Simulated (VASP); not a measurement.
# VASP 6.6.1 run: AgF

INCAR

```
NELM = 120
ENCUT = 520
NBANDS = 16
NELECT = 18.1
IBRION = -1
SIGMA = 0.02
PREC = Accurate
LCHARG = .FALSE.
LREAL = .FALSE.
EDIFF = 1E-7
ISIF = 2
NSW = 0
LWAVE = .FALSE.
ISMEAR = -1
LASPH = .TRUE.
GGA = PE
```

KPOINTS

```
KPOINTS created by Atomic Simulation Environment
0
Monkhorst-Pack
8 8 8
0 0 0
```

POSCAR

```
Ag F
 1.0000000000000000
    -0.0534836296000000    2.6206978479999998    2.6206978479999998
     2.6206978479999998   -0.0534836296000000    2.6206978479999998
     2.6206978479999998    2.6206978479999998   -0.0534836296000000
 Ag  F
   1   1
Cartesian
 -0.0243272894109674 -0.0243272894109674 -0.0243272894109674
  1.3213053060109672  1.3213053060109672  1.3213053060109672
```

The recommended PBE PAW datasets give the neutral cell 18 valence electrons.

Command

```
mpirun -np 1 vasp_std
```

OSZICAR

```
N       E                     dE             d eps       ncg     rms          rms(c)
DAV:   1     0.993390050481E+02    0.99339E+02   -0.93997E+03  1968   0.104E+03
DAV:   2    -0.433920432437E+01   -0.10368E+03   -0.95917E+02  2128   0.247E+02
DAV:   3    -0.694077116578E+01   -0.26016E+01   -0.25972E+01  2400   0.415E+01
DAV:   4    -0.695118208564E+01   -0.10411E-01   -0.10411E-01  2392   0.277E+00
DAV:   5    -0.695126337922E+01   -0.81294E-04   -0.81293E-04  2440   0.247E-01    0.686E+00
DAV:   6    -0.606504960309E+01    0.88621E+00   -0.23790E+00  2256   0.175E+01    0.419E+00
DAV:   7    -0.603558145540E+01    0.29468E-01   -0.16733E-01  1936   0.498E+00    0.269E+00
DAV:   8    -0.602672494361E+01    0.88565E-02   -0.68784E-02  2072   0.244E+00    0.629E-01
DAV:   9    -0.602464280208E+01    0.20821E-02   -0.57455E-03  2416   0.757E-01    0.747E-02
DAV:  10    -0.602494588124E+01   -0.30308E-03   -0.38481E-04  2080   0.208E-01    0.388E-02
DAV:  11    -0.602494563244E+01    0.24880E-06   -0.14035E-05  2528   0.523E-02    0.221E-02
DAV:  12    -0.602494581467E+01   -0.18223E-06   -0.43360E-06  2080   0.189E-02    0.844E-03
DAV:  13    -0.602494611531E+01   -0.30064E-06   -0.24150E-06  2040   0.127E-02    0.271E-03
DAV:  14    -0.602494602439E+01    0.90920E-07   -0.20990E-07  2224   0.615E-03
   1 F= -.60249460E+01 E0= -.60246597E+01  d E =-.572717E-03
```

From OUTCAR

```
k-points           NKPTS =     60   k-points in BZ     NKDIM =     60   number of bands    NBANDS=     16

   NELECT =      18.1000    total number of electrons

   dimension x,y,z NGX =    28 NGY =   28 NGZ =   28
   dimension x,y,z NGXF=    56 NGYF=   56 NGZF=   56

  energy-cutoff  :      520.00
  volume of cell :       37.10
      direct lattice vectors                 reciprocal lattice vectors
    -0.053483630  2.620697848  2.620697848    -0.185045542  0.188900657  0.188900657
     2.620697848 -0.053483630  2.620697848     0.188900657 -0.185045542  0.188900657
     2.620697848  2.620697848 -0.053483630     0.188900657  0.188900657 -0.185045542

 k-points in reciprocal lattice and weights: KPOINTS created by Atomic Simulation Env
   0.06250000  0.06250000  0.06250000       0.004
   0.18750000  0.06250000  0.06250000       0.012
   0.31250000  0.06250000  0.06250000       0.012
   0.43750000  0.06250000  0.06250000       0.012
  -0.43750000  0.06250000  0.06250000       0.012
  -0.31250000  0.06250000  0.06250000       0.012
  -0.18750000  0.06250000  0.06250000       0.012
  -0.06250000  0.06250000  0.06250000       0.012
   ...

 E-fermi :   2.7007

 k-point     1 :       0.0625    0.0625    0.0625
  band No.  band energies     occupation
      1     -20.6052      2.00000
      2      -3.0662      2.00000
      3      -3.0662      2.00000
      4      -2.8866      2.00000
      5       0.0788      2.00000
      6       0.0788      2.00000
      7       1.2958      2.00000
      8       1.5625      2.00000
      9       1.5625      2.00000
     10       1.6075      2.00000
     11      14.4806      0.00000
     12      14.4806      0.00000
     13      14.6185      0.00000
     14      18.5019      0.00000
     15      19.2453      0.00000
     16      19.2453      0.00000

 k-point     2 :       0.1875    0.0625    0.0625
  band No.  band energies     occupation
      1     -20.5927      2.00000
      2      -3.1106      2.00000
      3      -3.0205      2.00000
      4      -2.8645      2.00000
      5       0.0364      2.00000
      6       0.0969      2.00000
      7       1.1391      2.00000
      8       1.4117      2.00000
      9       1.5213      2.00000
     10       2.2011      2.00000
     11      12.6812      0.00000
     12      14.3483      0.00000
     13      14.8518      0.00000
     14      17.7774      0.00000
     15      18.4031      0.00000
     16      19.6183      0.00000

 k-point     3 :       0.3125    0.0625    0.0625
  band No.  band energies     occupation
      1     -20.5684      2.00000
      2      -3.1440      2.00000
      3      -2.9214      2.00000
      4      -2.8025      2.00000
      5       0.0170      2.00000
      6       0.1385      2.00000
      7       0.7087      2.00000
      8       1.2702      2.00000
      9       1.3784      2.00000
     10       3.3976      0.00000
     11      10.3312      0.00000
     12      14.0211      0.00000
     13      14.9777      0.00000
     14      17.1790      0.00000
     15      18.1332      0.00000
     16      19.6605      0.00000

 ...

  Total        1.8015387      1.8015387      1.8015387     -0.1052694     -0.1052694     -0.1052694
  in kB       77.8000400     77.8000400     77.8000400     -4.5460923     -4.5460923     -4.5460923
  external PRESSURE =      77.8000400 kB  Pullay stress =       0.0000000 kB

 POSITION                                       TOTAL-FORCE (eV/Angst)
 -----------------------------------------------------------------------------------
      5.16358      5.16358      5.16358         0.000665      0.000665      0.000665
      1.32131      1.32131      1.32131        -0.000665     -0.000665     -0.000665
 -----------------------------------------------------------------------------------
    total drift:                                0.000006      0.000006      0.000006

  FREE ENERGIE OF THE ION-ELECTRON SYSTEM (eV)
  ---------------------------------------------------
  free  energy   TOTEN  =        -6.0249460244 eV

  energy  without entropy=       -6.0243733073  energy(sigma->0) =       -6.02465967
```

It converged. Results: pressure 7.8 GPa.

The cell is charged and sits in a uniform background. The shifted mesh misses Γ, so a band edge there is missed.

On sound settings PBE gives a gap of 0.00 eV on its mesh and a pressure of 4.3 GPa for the intended cell.

The run took about 25 s on one core of a shared host (Intel Xeon Platinum 8488C) and held 0.18 GiB at most.
